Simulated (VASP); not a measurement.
# 1T-CaI2 monolayer and its bilayer, part 2 of 5

Aim: relax 1T-CaI2 monolayer, place its levels against the vacuum, then find how two sheets stack and bind.

VASP 6.6.1, plane waves and PAW; the level of theory is named at each step.

So far. Step 2 (Relaxing the monolayer): The run ended after 3 ionic steps, 0.025 eV below its first step, once forces and stress met EDIFFG = -0.015. Step 3 (A second relaxation): The start already met the threshold, so nothing moved.

### Step 4. Potential and states of the slab

Level of this step: PBE with D3(BJ); plane waves and PAW (Ca_pv, I) (VASP).

A static run writes the electrostatic potential without exchange and correlation (LVHAR), which is flat in the vacuum and gives the level to count from. The dipole correction cancels the field that unlike faces would set up across the vacuum.

The input, INCAR:

```
SYSTEM = CaI2
PREC = Normal
ENCUT = 350
EDIFF = 1E-06
NELM = 120
ISMEAR = 0
SIGMA = 0.03
LREAL = .FALSE.
ALGO = Fast
GGA = PE
IVDW = 12
NBANDS = 17
LORBIT = 11
LWAVE = .FALSE.
LCHARG = .TRUE.
IDIPOL = 3
LDIPOL = .TRUE.
DIPOL = 0.5 0.5 0.5
LVHAR = .TRUE.
LVACPOTAV = .TRUE.
NEDOS = 1500
LELF = .TRUE.
```

The input, POSCAR:

```
CaI2
1.0
    4.4441583729      0.0000000000      0.0000000000
   -2.2220791864      3.8487540494      0.0000000000
    0.0000000000      0.0000000000     22.0000000000
Ca I
1 2
Direct
    0.0000000000      0.0000000000      0.5000000000
    0.3333333333      0.6666666667      0.4187555813
    0.6666666667      0.3333333333      0.5812444187
```

The input, KPOINTS:

```
Automatic mesh
0
Gamma
9 9 1
0 0 0
```

The input, KPOINTS_OPT:

```
Line mode
14
Line-mode
Reciprocal
  0.00000000   0.00000000   0.00000000 GAMMA
  0.50000000   0.00000000   0.00000000 M

  0.50000000   0.00000000   0.00000000 M
  0.33333333   0.33333333   0.00000000 K

  0.33333333   0.33333333   0.00000000 K
  0.00000000   0.00000000   0.00000000 GAMMA
```

Potentials, in the order of the species: Ca_pv and I (PBE family, release 64).

Run with:

```bash
$ mpirun -np 4 vasp_std
```

The log of the run:

```text
[banner, memory and clock lines left out]
running    4 mpi-ranks, on    1 nodes
 distrk:  each k-point on    4 cores,    1 groups
 distr:  one band on    1 cores,    4 groups

 POSCAR found type information on POSCAR CaI
 POSCAR found :  2 types and       3 ions
 LDA part: xc-table for (Slater+PW92), standard interpolation
|                                                                             |
|           W    W    AA    RRRRR   N    N  II  N    N   GGGG   !!!           |
|           W    W   A  A   R    R  NN   N  II  NN   N  G    G  !!!           |
|           W    W  A    A  R    R  N N  N  II  N N  N  G       !!!           |
|           W WW W  AAAAAA  RRRRR   N  N N  II  N  N N  G  GGG   !            |
|           WW  WW  A    A  R   R   N   NN  II  N   NN  G    G                |
|           W    W  A    A  R    R  N    N  II  N    N   GGGG   !!!           |
|                                                                             |
|     The number of bands has been changed from the values supplied in        |
|     The orbitals not found in the WAVECAR file will be initialized with     |
|     random numbers, which is usually adequate. For correlated               |
|     calculations, however, you should redo the groundstate calculation.     |
|     I found NBANDS = 17. Now, NBANDS = 20.                                  |
|                                                                             |

 POSCAR, INCAR and KPOINTS ok, starting setup
 FFT: planning ... GRIDC
 FFT: planning ... GRID_SOFT
 FFT: planning ... GRID
 WAVECAR not read
 entering main loop
       N       E                     dE             d eps       ncg     rms          rms(c)
DAV:   1     0.162260066250E+03    0.16226E+03   -0.64256E+03   512   0.648E+02
DAV:   2     0.176041235836E+02   -0.14466E+03   -0.13831E+03   592   0.183E+02
DAV:   3    -0.812129311756E+01   -0.25725E+02   -0.24919E+02   580   0.800E+01
DAV:   4    -0.986474042163E+01   -0.17434E+01   -0.17409E+01   656   0.248E+01
DAV:   5    -0.992906576839E+01   -0.64325E-01   -0.64322E-01   744   0.480E+00    0.375E+00
RMM:   6    -0.988343585947E+01    0.45630E-01   -0.87186E-02   729   0.167E+00    0.222E+00
RMM:   7    -0.988379709303E+01   -0.36123E-03   -0.22151E-01   712   0.229E+00    0.445E-01
RMM:   8    -0.988462477176E+01   -0.82768E-03   -0.13826E-02   854   0.870E-01    0.341E-01
RMM:   9    -0.988456937070E+01    0.55401E-04   -0.52324E-03   804   0.421E-01    0.709E-02
RMM:  10    -0.988479975733E+01   -0.23039E-03   -0.14245E-03   869   0.221E-01    0.506E-02
RMM:  11    -0.988486276361E+01   -0.63006E-04   -0.50929E-04   861   0.113E-01    0.428E-02
RMM:  12    -0.988501434354E+01   -0.15158E-03   -0.17161E-04   849   0.613E-02    0.149E-02
RMM:  13    -0.988519391633E+01   -0.17957E-03   -0.95448E-05   814   0.436E-02    0.119E-02
RMM:  14    -0.988543475337E+01   -0.24084E-03   -0.45187E-05   749   0.289E-02    0.110E-02
RMM:  15    -0.988547090814E+01   -0.36155E-04   -0.16098E-05   807   0.183E-02    0.630E-03
RMM:  16    -0.988550948321E+01   -0.38575E-04   -0.73292E-06   777   0.128E-02    0.261E-03
RMM:  17    -0.988552189870E+01   -0.12415E-04   -0.23432E-06   649   0.802E-03    0.229E-03
RMM:  18    -0.988553774537E+01   -0.15847E-04   -0.10072E-06   555   0.666E-03    0.576E-04
RMM:  19    -0.988553974264E+01   -0.19973E-05   -0.87361E-07   557   0.669E-03    0.252E-04
RMM:  20    -0.988554040368E+01   -0.66104E-06   -0.96630E-07   484   0.713E-03
|                                                                             |
|           W    W    AA    RRRRR   N    N  II  N    N   GGGG   !!!           |
|           W    W   A  A   R    R  NN   N  II  NN   N  G    G  !!!           |
|           W    W  A    A  R    R  N N  N  II  N N  N  G       !!!           |
|           W WW W  AAAAAA  RRRRR   N  N N  II  N  N N  G  GGG   !            |
|           WW  WW  A    A  R   R   N   NN  II  N   NN  G    G                |
|           W    W  A    A  R    R  N    N  II  N    N   GGGG   !!!           |
|                                                                             |
|     Did not find any points to average over, which means that no vacuum     |
|     field-free region was found. Please increase the size of  your cell     |
|     in the dimension of the dipole correction to obtain accurate            |
|     workfunction values.                                                    |
|                                                                             |

   1 F= -.10527573E+02 E0= -.10527573E+02  d E =-.123999E-10
 Start KPOINTS_OPT (optional k-point list driver)
k-point batch [1-12\42]
       N       E                     dE             ncg
DAV:   1    -0.124511218988E+04   -0.32907E+04      508
DAV:   2    -0.284484305373E+04   -0.15997E+04      560
DAV:   3    -0.318740250342E+04   -0.34256E+03      616
DAV:   4    -0.320950821951E+04   -0.22106E+02      660
DAV:   5    -0.321040765727E+04   -0.89944E+00      720
DAV:   6    -0.321041981713E+04   -0.12160E-01      728
DAV:   7    -0.321042057239E+04   -0.75526E-03      752
DAV:   8    -0.321042059465E+04   -0.22262E-04      772
DAV:   9    -0.321042059597E+04   -0.13208E-05      556
DAV:  10    -0.321042059608E+04   -0.11245E-06      344
[...]
k-point batch [37-42\42]
       N       E                     dE             ncg
DAV:   1     0.172297626879E+04   -0.96739E+03      260
DAV:   2     0.957348417666E+03   -0.76563E+03      288
DAV:   3     0.792423620446E+03   -0.16492E+03      296
DAV:   4     0.782027186645E+03   -0.10396E+02      340
DAV:   5     0.781764669918E+03   -0.26252E+00      372
DAV:   6     0.781759676653E+03   -0.49933E-02      344
DAV:   7     0.781759346232E+03   -0.33042E-03      384
DAV:   8     0.781759331923E+03   -0.14309E-04      364
DAV:   9     0.781759330828E+03   -0.10954E-05      236
DAV:  10     0.781759330760E+03   -0.67873E-07      160
```

The job ended after 29 s (4 MPI ranks of AMD EPYC 7R43, shared host; peak memory 0.59 GiB).

OUTCAR, selected parts (step 4):

```text
The static configuration has the point symmetry D_3d.

 Found     12 irreducible k-points:

   k-points           NKPTS =     12   k-points in BZ     NKDIM =     12   number of bands    NBANDS=     20

   NELECT =      22.0000    total number of electrons

 E-fermi :  -3.9412

 k-point     1 :       0.0000    0.0000    0.0000
  band No.  band energies     occupation
    ...
      7      -4.7051      2.00000
      8      -4.7051      2.00000
      9      -4.5155      2.00000
     10      -4.0661      2.00000
     11      -4.0661      2.00000
     12       0.4852      0.00000
     13       0.5682      0.00000
     14       0.5682      0.00000
     15       0.8561      0.00000
     16       1.4650      0.00000
    ...

 k-point     2 :       0.1111   -0.0000    0.0000
  band No.  band energies     occupation
    ...
      7      -4.9937      2.00000
      8      -4.7201      2.00000
      9      -4.3888      2.00000
     10      -4.3845      2.00000
     11      -4.1491      2.00000
     12       0.4157      0.00000
     13       0.7006      0.00000
     14       0.7415      0.00000
     15       1.0545      0.00000
     16       1.3073      0.00000
    ...

 Edisp (eV)   -0.64203

  Total      -0.03759    -0.03759    -0.00757    -0.00000     0.00000     0.00000
  in kB      -0.16005    -0.16005    -0.03222    -0.00000     0.00000     0.00000
  external pressure =       -0.12 kB  Pullay stress =        0.00 kB

 POSITION                                       TOTAL-FORCE (eV/Angst)
 -----------------------------------------------------------------------------------
      0.00000      0.00000     11.00000        -0.000000      0.000000      0.000000
     -0.00000      2.56584      9.21262        -0.000000      0.000000     -0.001854
      2.22208      1.28292     12.78738         0.000000     -0.000000      0.001854
 -----------------------------------------------------------------------------------
    total drift:                                0.000000     -0.000000      0.000000

  FREE ENERGIE OF THE ION-ELECTRON SYSTEM (eV)
  ---------------------------------------------------
  free  energy   TOTEN  =       -10.5275731340 eV

  energy  without entropy=      -10.5275731340  energy(sigma->0) =      -10.52757313

 vacuum level on the upper side and lower side of the slab         2.577         2.577

[... 9 parts as in an earlier step ...]

[... 5 further parts left out ...]
```

Numbers from this step:

```
Fermi energy                                      : -3.941 eV
least gap on mesh and path                        : 3.789 eV
least direct gap on mesh and path                 : 4.433 eV
vacuum levels                                     : 2.577, 2.577 eV
ionisation potentials of the upper and lower face : 6.643, 6.643 eV
electron affinities of the upper and lower face   : 2.854, 2.854 eV
```

Electronic bands along the path, in eV, zero at the valence-band top; v1 is the highest filled band, c1 the lowest empty one:

| point | v4 | v3 | v2 | v1 | c1 | c2 | c3 | c4 |
| --- | --- | --- | --- | --- | --- | --- | --- | --- |
| Γ | -0.64 | -0.45 | 0.00 | 0.00 | 4.55 | 4.63 | 4.63 | 4.92 |
| 0.54 of the way | -1.07 | -0.71 | -0.38 | -0.37 | 4.09 | 5.13 | 5.22 | 5.49 |
| M | -0.84 | -0.80 | -0.70 | -0.67 | 3.79 | 5.53 | 5.65 | 5.90 |
| 0.54 of the way | -1.18 | -0.93 | -0.83 | -0.74 | 4.29 | 5.38 | 5.39 | 5.88 |
| K | -1.67 | -1.13 | -0.78 | -0.78 | 4.95 | 5.09 | 5.09 | 6.02 |
| 0.46 of the way | -1.13 | -0.87 | -0.57 | -0.42 | 4.50 | 4.63 | 5.55 | 5.55 |
| Γ | -0.64 | -0.45 | 0.00 | 0.00 | 4.55 | 4.63 | 4.63 | 4.92 |

Of the projections kept (Ca, I), the largest for each band there; the rest of the weight can lie on other orbitals:

| point | v4 | v3 | v2 | v1 | c1 | c2 | c3 | c4 |
| --- | --- | --- | --- | --- | --- | --- | --- | --- |
| Γ | I 0.82 | I 0.98 | I 0.98 | I 0.98 | Ca 0.84 | Ca 0.95 | Ca 0.95 | Ca 0.71 |
| M | I 0.95 | I 0.86 | I 0.84 | I 0.94 | Ca 0.88 | Ca 0.95 | Ca 0.99 | I 0.64 |
| K | I 0.88 | I 0.92 | I 0.88 | I 0.88 | Ca 0.96 | Ca 0.88 | Ca 0.88 | Ca 0.91 |
| Γ | I 0.82 | I 0.98 | I 0.98 | I 0.98 | Ca 0.84 | Ca 0.95 | Ca 0.95 | Ca 0.71 |

Zero at the Fermi level. The planar average of the electrostatic potential by height:

| height (Å) | planar average of the electrostatic potential (eV) |
| --- | --- |
| 0 | 6.52 |
| 1 | 6.52 |
| 2 | 6.52 |
| 3 | 6.52 |
| 4 | 6.52 |
| 5 | 6.52 |
| 6 | 6.51 |
| 7 | 6.45 |
| 8 | 5.23 |
| 9 | -7.67 |
| 10 | -1.50 |
| 11 | -2.76 |
| 12 | -1.50 |
| 13 | -7.67 |
| 14 | 5.23 |
| 15 | 6.45 |
| 16 | 6.51 |
| 17 | 6.52 |
| 18 | 6.52 |
| 19 | 6.52 |
| 20 | 6.52 |
| 21 | 6.52 |

Density of states in the PAW spheres, an atom over height of the layer and energy from the Fermi level.

Values in states/eV, 22 rows by 3 columns, each cell a mean:
```
0.00 0.00 0.00
0.09 0.01 0.09
0.94 0.10 0.94
2.50 0.63 2.50
1.56 0.40 1.56
0.59 0.17 0.59
1.23 0.44 1.23
0.40 0.19 0.40
0.00 0.00 0.00
0.00 0.00 0.00
0.00 0.00 0.00
0.00 0.00 0.00
0.00 0.00 0.00
0.00 0.00 0.00
0.00 0.00 0.00
0.00 0.00 0.00
0.00 0.00 0.00
0.00 0.00 0.00
0.00 0.00 0.00
0.00 0.00 0.00
0.00 0.00 0.00
0.00 0.00 0.00
```
Columns: height of the layer (Å) from 9.2 to 12.8; rows upwards: energy from the Fermi level (eV) from -7.9 to 0.5.

ELF in the ca plane at fractional y = 0.000, with atoms of Ca within 0.2 Å of it. It is the smooth field of the valence electrons, not physical close to the nuclei.

Ten even steps from '0' (0.00) to '9' (0.82), each cell a mean:
```
00000000000000000000002200120000000000000000
00000000000000000011101322310111000000000000
00000000000000001245531122113554310000000000
00000000000000124678885100147888642100000000
00000000100000136899997411379999864200000000
00002000200000246899998511489999875210000000
00000000000000246899998411479999874210000400
00000000000000125789986200258998753100000000
00000000000000012467762111025776431000000000
00000000000000000122211233311232100000000000
00000000000000000000002211220000000000000000
00000000000000000000002100120000000000000000
```
Columns run along c (16.0 Å, from fractional 0.10 to 0.82 of the cell), rows up along a (4.4 Å). Atoms in or near the plane, at fractional coordinates: Ca at (0.50, 0.00).

Valence density in the ca plane at fractional y = 0.000, with atoms of Ca within 0.2 Å of it. It is the smooth field of the valence electrons, not physical close to the nuclei.

Ten steps, logarithmic in the rise over the least value, from '0' (0.0 e/Å³) to '9' (4.2 e/Å³), each cell a mean:
```
00000000000000000000115899852100000000000000
00000000000000000011123677632111000000000000
00000000000000000112222344322221100000000000
00000000000000001123332222223332110000000000
00000000000000001233433211233433210000000000
00000000000000001234443211234443210000000000
00000000000000001234433211233443210000000000
00000000000000001223332211223332210000000000
00000000000000000122222222222222100000000000
00000000000000000011222466522211000000000000
00000000000000000001114788742110000000000000
00000000000000000000125899852100000000000000
```
Columns run along c (16.0 Å, from fractional 0.10 to 0.82 of the cell), rows up along a (4.4 Å). Atoms in or near the plane, at fractional coordinates: Ca at (0.50, 0.00).

The map of layer states is cut here 0.5 eV above the Fermi level, so it leaves out the states above that.

The vacuum level lies 6.64 eV above the highest filled level at the upper face; both faces agree, as the slab has next to no dipole.

The program found no field-free point at its default tolerance, but its printed level agrees with the flat part of the planar average.

### Step 5. The slab in a field, field -0.1

A field across the slab, with the atoms held, gives the electronic response: the dipole changes linearly with the field, and the energy has a linear term from the slab's own dipole and a quadratic one from its polarisability.

The input, INCAR:

```
SYSTEM = CaI2
PREC = Normal
ENCUT = 350
EDIFF = 1E-06
NELM = 120
ISMEAR = 0
SIGMA = 0.03
LREAL = .FALSE.
ALGO = Fast
GGA = PE
IVDW = 12
NBANDS = 17
LORBIT = 11
LWAVE = .FALSE.
LCHARG = .FALSE.
KPAR = 4
IDIPOL = 3
LDIPOL = .TRUE.
DIPOL = 0.5 0.5 0.5
EFIELD = -0.1
```

POSCAR is that of step 4.

KPOINTS is that of step 4.

Run with:

```bash
$ mpirun -np 4 vasp_std
```

The log of the run:

```text
[... set-up lines as in an earlier step ...]
 entering main loop
       N       E                     dE             d eps       ncg     rms          rms(c)
DAV:   1     0.159287927815E+03    0.15929E+03   -0.65507E+03   442   0.754E+02
DAV:   2     0.166431405035E+02   -0.14264E+03   -0.13741E+03   539   0.203E+02
DAV:   3    -0.823557079780E+01   -0.24879E+02   -0.24247E+02   482   0.925E+01
DAV:   4    -0.989663159307E+01   -0.16611E+01   -0.16591E+01   622   0.282E+01
DAV:   5    -0.993938404918E+01   -0.42752E-01   -0.42747E-01   680   0.427E+00    0.378E+00
RMM:   6    -0.988692185013E+01    0.52462E-01   -0.10576E-01   617   0.208E+00    0.224E+00
RMM:   7    -0.988672993707E+01    0.19191E-03   -0.30247E-01   619   0.287E+00    0.487E-01
RMM:   8    -0.988784296951E+01   -0.11130E-02   -0.19496E-02   710   0.114E+00    0.499E-01
RMM:   9    -0.988811522970E+01   -0.27226E-03   -0.41232E-03   753   0.449E-01    0.541E-01
RMM:  10    -0.988700459044E+01    0.11106E-02   -0.35175E-03   635   0.375E-01    0.588E-01
RMM:  11    -0.988916349097E+01   -0.21589E-02   -0.69728E-03   720   0.433E-01    0.129E+00
RMM:  12    -0.989424658902E+01   -0.50831E-02   -0.80090E-02   744   0.119E+00    0.111E+00
RMM:  13    -0.989617195161E+01   -0.19254E-02   -0.47132E-03   747   0.358E-01    0.152E+00
RMM:  14    -0.989546475608E+01    0.70720E-03   -0.30491E-04   727   0.139E-01    0.147E+00
RMM:  15    -0.989634722826E+01   -0.88247E-03   -0.21648E-04   725   0.789E-02    0.154E+00
RMM:  16    -0.988976241267E+01    0.65848E-02   -0.98581E-03   745   0.415E-01    0.963E-01
RMM:  17    -0.988826617774E+01    0.14962E-02   -0.29741E-03   731   0.222E-01    0.583E-01
RMM:  18    -0.988821026216E+01    0.55916E-04   -0.10148E-04   740   0.628E-02    0.532E-01
RMM:  19    -0.988818651910E+01    0.23743E-04   -0.12195E-05   714   0.245E-02    0.522E-01
RMM:  20    -0.988824065391E+01   -0.54135E-04   -0.47271E-06   622   0.157E-02    0.535E-01
RMM:  21    -0.988838155319E+01   -0.14090E-03   -0.70796E-05   728   0.480E-02    0.530E-01
RMM:  22    -0.988788325683E+01    0.49830E-03   -0.11476E-03   771   0.138E-01    0.259E-01
RMM:  23    -0.988786232128E+01    0.20936E-04   -0.52047E-04   758   0.903E-02    0.655E-02
RMM:  24    -0.988792543247E+01   -0.63111E-04   -0.13449E-04   753   0.495E-02    0.513E-02
RMM:  25    -0.988794583956E+01   -0.20407E-04   -0.28044E-05   660   0.282E-02    0.324E-02
RMM:  26    -0.988796739207E+01   -0.21553E-04   -0.67509E-06   618   0.156E-02    0.252E-02
RMM:  27    -0.988797036692E+01   -0.29748E-05   -0.60866E-06   595   0.133E-02    0.741E-03
RMM:  28    -0.988797690198E+01   -0.65351E-05   -0.67990E-07   403   0.867E-03    0.389E-03
RMM:  29    -0.988798040554E+01   -0.35036E-05   -0.11683E-06   430   0.101E-02    0.640E-04
RMM:  30    -0.988798130092E+01   -0.89538E-06   -0.14886E-06   429   0.104E-02
   1 F= -.10530014E+02 E0= -.10530014E+02  d E =-.562925E-16
```

The job ended after 23 s (4 MPI ranks; peak memory 0.78 GiB).

OUTCAR, selected parts (step 5):

```text
   NELECT =      22.0000    total number of electrons

 dipolmoment           0.000000      0.000000     -0.048738 electrons x Angstroem

 E-fermi :  -3.9018

 k-point     1 :       0.0000    0.0000    0.0000
  band No.  band energies     occupation
    ...
      7      -4.7074      2.00000
      8      -4.7074      2.00000
      9      -4.5153      2.00000
     10      -4.0651      2.00000
     11      -4.0651      2.00000
     12       0.4830      0.00000
     13       0.5675      0.00000
     14       0.5675      0.00000
     15       0.8450      0.00000
     16       1.4756      0.00000
    ...

 Edisp (eV)   -0.64203

  Total      -0.03460    -0.03460    -0.00786    -0.00000     0.00000     0.00000
  in kB      -0.14733    -0.14733    -0.03348    -0.00000     0.00000     0.00000
  external pressure =       -0.11 kB  Pullay stress =        0.00 kB

 POSITION                                       TOTAL-FORCE (eV/Angst)
 -----------------------------------------------------------------------------------
      0.00000      0.00000     11.00000         0.000000     -0.000000      0.044480
     -0.00000      2.56584      9.21262         0.000000      0.000000     -0.024784
      2.22208      1.28292     12.78738        -0.000000     -0.000000     -0.019696
 -----------------------------------------------------------------------------------
    total drift:                               -0.000000     -0.000000      0.000282

  FREE ENERGIE OF THE ION-ELECTRON SYSTEM (eV)
  ---------------------------------------------------
  free  energy   TOTEN  =       -10.5300140312 eV

  energy  without entropy=      -10.5300140312  energy(sigma->0) =      -10.53001403

 vacuum level on the upper side and lower side of the slab         3.341         1.762

[... 8 parts as in an earlier step ...]

[... 9 further parts left out ...]
```

Numbers from this step:

| Item | Value |
| --- | --- |
| electronic cycles | 30 |
| Fermi energy | -3.902 eV |
| dipole moment | 0, 0, -0.04874 e·Å |
| gap on the k-mesh | 3.806 eV |
| least direct gap on the k-mesh | 4.432 eV |

VASP counts the dipole in electrons times Å, so a positive number points the physical dipole along −c. A positive EFIELD is likewise a physical field along −c.

Energy at zero smearing: -10.53001 eV.

(Continued in part 3 of 5.)

[Lines on the potential files, build, host, timing and source positions are cut from VASP's logs without a mark.]

[Logs are printed without paths, hosts, clocks, repeated set-up lines and the standing remarks that a program may print on its own settings, such as how far it seeks lower states.]

[Hosts, paths, dates, database ids (printed as entryN), source tags and the programs' standing remarks are cut or masked in the printed files.]

[Runs that stopped without an error message from VASP are left out.]

[In band tables of VASP the shares of atoms and orbitals are scaled to a sum of 1 inside the atoms' spheres.]
